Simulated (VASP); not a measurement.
# LiZn₄S₄: nudged elastic band

LiZn₄S₄, defect, 9 atoms in the cell. PBE, nudged elastic band; PAW potentials Zn, S, Li_sv (PBE set).

Path: an interstitial Li atom hops to the next site of its kind; Moving images: 3; Charge of the cell: 1.

## Input

INCAR.step1:
```
SYSTEM = LiZn4S4
ALGO = Normal ; EDIFF = 1E-6
EDIFFG = -0.02 ; ENCUT = 500
IBRION = 2 ; ISIF = 2
ISMEAR = 0 ; ISYM = 0
KPAR = 6 ; LASPH = .TRUE.
LCHARG = .FALSE. ; LREAL = .FALSE.
LWAVE = .FALSE. ; NELECT = 74.0
NELM = 100 ; NSW = 100
POTIM = 0.5 ; PREC = Normal
SIGMA = 0.05
```

INCAR.step3, as INCAR.step1 but for:
```
- EDIFFG = -0.02
- IBRION = 2
- ISIF = 2
- KPAR = 6
- POTIM = 0.5
+ EDIFFG = -0.05
+ IBRION = 1
+ IMAGES = 3
+ KPAR = 2
+ POTIM = 0.3
+ SPRING = -5
```

KPOINTS:
```
k-points
0
Gamma
  4 4 2
```

00/POSCAR:
```
LiZn4S4
1.0
    3.8110000000      0.0000000000      0.0000000000
   -1.9055000000      3.3004228138      0.0000000000
    0.0000000000      0.0000000000     12.4680000000
Zn S Li
4 4 1
Direct
    0.6666714480      0.3333288849      0.2703916973
    0.6666698590      0.3333298473      0.7389893609
    0.3333305876      0.6666690618      0.9785399950
    0.3333291687      0.6666710087      0.5067521682
    0.6666641052      0.3333360217      0.4477665174
    0.6666651733      0.3333350036      0.9359862292
    0.3333334563      0.6666666266      0.1859678865
    0.3333348673      0.6666648848      0.6923438332
    0.0000013346      0.9999986606      0.1070123123
```

01/POSCAR:
```
LiZn4S4
1.0
    3.8110000000      0.0000000000      0.0000000000
   -1.9055000000      3.3004228138      0.0000000000
    0.0000000000      0.0000000000     12.4680000000
Zn S Li
4 4 1
Direct
    0.6666730787      0.3333567835      0.2750119194
    0.6666780315      0.3333243088      0.7431953891
    0.3335485181      0.6667982665      0.9936793699
    0.3333345322      0.6666882984      0.5097902967
    0.6666725134      0.3333576772      0.4542257033
    0.6665848100      0.3332364411      0.9396528970
    0.3333552191      0.6667064801      0.1986933192
    0.3333454190      0.6666576823      0.6984912519
   -0.0001921218      0.9998740621      0.0510098535
```

02/POSCAR:
```
LiZn4S4
1.0
    3.8110000000      0.0000000000      0.0000000000
   -1.9055000000      3.3004228138      0.0000000000
    0.0000000000      0.0000000000     12.4680000000
Zn S Li
4 4 1
Direct
    0.6666034608      0.3333220033      0.2776686186
    0.6667671726      0.3333676630      0.7461141979
    0.3336135370      0.6668339627      1.0183284854
    0.3334383776      0.6666954168      0.5119169787
    0.6665856137      0.3333152880      0.4586017345
    0.6669163644      0.3334577827      0.9436124397
    0.3332650936      0.6666529003      0.2077379028
    0.3334353799      0.6666991004      0.7028367422
   -0.0006249996      0.9996558830     -0.0030670999
```

03/POSCAR:
```
LiZn4S4
1.0
    3.8110000000      0.0000000000      0.0000000000
   -1.9055000000      3.3004228138      0.0000000000
    0.0000000000      0.0000000000     12.4680000000
Zn S Li
4 4 1
Direct
    0.6666485670      0.3333076883      0.2805045548
    0.6666785732      0.3333393965      0.7506033095
    0.3332402682      0.6667031402      1.0345816992
    0.3333591400      0.6666917877      0.5138330209
    0.6667186788      0.3334613693      0.4637880046
    0.6667512563      0.3331534768      0.9564278516
    0.3333102018      0.6666377372      0.2156192021
    0.3333396663      0.6666703974      0.7072648794
   -0.0000463517      1.0000350067     -0.0588725221
```

04/POSCAR:
```
LiZn4S4
1.0
    3.8110000000      0.0000000000      0.0000000000
   -1.9055000000      3.3004228138      0.0000000000
    0.0000000000      0.0000000000     12.4680000000
Zn S Li
4 4 1
Direct
    0.6666709982      0.3333291295      0.2845313678
    0.6666691961      0.3333306783      0.7563115623
    0.3333288697      0.6666714528      1.0481710653
    0.3333298769      0.6666698630      0.5167643875
    0.6666649211      0.3333348597      0.4701220271
    0.6666666186      0.3333334915      0.9637476130
    0.3333359837      0.6666640948      0.2255473898
    0.3333348884      0.6666651068      0.7137604877
   -0.0000013526      1.0000013237     -0.1152059004
```

POSCAR.step1:
```
LiZn4S4
1.0
    3.8110000000      0.0000000000      0.0000000000
   -1.9055000000      3.3004228138      0.0000000000
    0.0000000000      0.0000000000     12.4680000000
Zn S Li
4 4 1
Direct
    0.6666666667      0.3333333333      0.2500000000
    0.6666666667      0.3333333333      0.7500000000
    0.3333333333      0.6666666667      0.0000000000
    0.3333333333      0.6666666667      0.5000000000
    0.6666666667      0.3333333333      0.4425000000
    0.6666666667      0.3333333333      0.9425000000
    0.3333333333      0.6666666667      0.1925000000
    0.3333333333      0.6666666667      0.6925000000
    0.0000000000      0.0000000000      0.0937500000
```

POSCAR.step2:
```
LiZn4S4
1.0
    3.8110000000      0.0000000000      0.0000000000
   -1.9055000000      3.3004228138      0.0000000000
    0.0000000000      0.0000000000     12.4680000000
Zn S Li
4 4 1
Direct
    0.6666666667      0.3333333333      0.2500000000
    0.6666666667      0.3333333333      0.7500000000
    0.3333333333      0.6666666667      0.0000000000
    0.3333333333      0.6666666667      0.5000000000
    0.6666666667      0.3333333333      0.4425000000
    0.6666666667      0.3333333333      0.9425000000
    0.3333333333      0.6666666667      0.1925000000
    0.3333333333      0.6666666667      0.6925000000
    0.0000000000      0.0000000000     -0.1562500000
```

Commands (each step's output is kept before the next begins):
```
cat potpaw_PBE.64/Zn/POTCAR potpaw_PBE.64/S/POTCAR potpaw_PBE.64/Li_sv/POTCAR > POTCAR
cp INCAR.step1 INCAR
cp POSCAR.step1 POSCAR
mpirun -np 6 vasp_std > vasp.out
cp POSCAR.step2 POSCAR
mpirun -np 6 vasp_std > vasp.out
# 00 and 04 hold the relaxed ends; the images between are interpolated (pair-distance (IDPP))
cp INCAR.step3 INCAR
mpirun -np 6 vasp_std > vasp.out
```

## Result

- Barrier (eV): 1.240
- Barrier of the reverse step (eV): 1.240
- Energy of the second end over the first (eV): 0.000
- Top of the path (share of its length): 0.47
- Length of the path (Å): 3.09
- Steps of the band: 11
- Ionic steps, all stages: 41
- Electronic steps, all stages: 475

Energy along the relaxed band:

| Image | Distance along the path (Å) | Energy above the first end (eV) | Slope along the path (eV/Å) | Largest force across the path (eV/Å) |
|---|---|---|---|---|
| 0 | 0.000 | 0.000 | relaxed end |  |
| 1 | 0.768 | 0.665 | 1.428 | 0.035 |
| 2 | 1.538 | 1.228 | -0.278 | 0.017 |
| 3 | 2.314 | 0.557 | -1.135 | 0.033 |
| 4 | 3.095 | -0.000 | relaxed end |  |

No image sits on the top: the highest one reads 1.228 eV, and the cubic through energies and slopes puts the barrier at 1.240 eV.

The two ends have the same energy within 0.01 eV.

Limits: the cell holds 9 atoms, so the vacancy or interstitial meets its own images and the barrier isn't that of a lone defect; the cell is charged against a uniform background; the barrier compares two equally charged cells; the atom stays on the straight, symmetric line between the sites, so the barrier is an upper bound: a way around it wasn't tried.

VASP 6.6.1 took 637 s on 6 cores (Intel Xeon Platinum 8259CL @ 2.50GHz (Skylake/Cascade Lake)), a shared host.
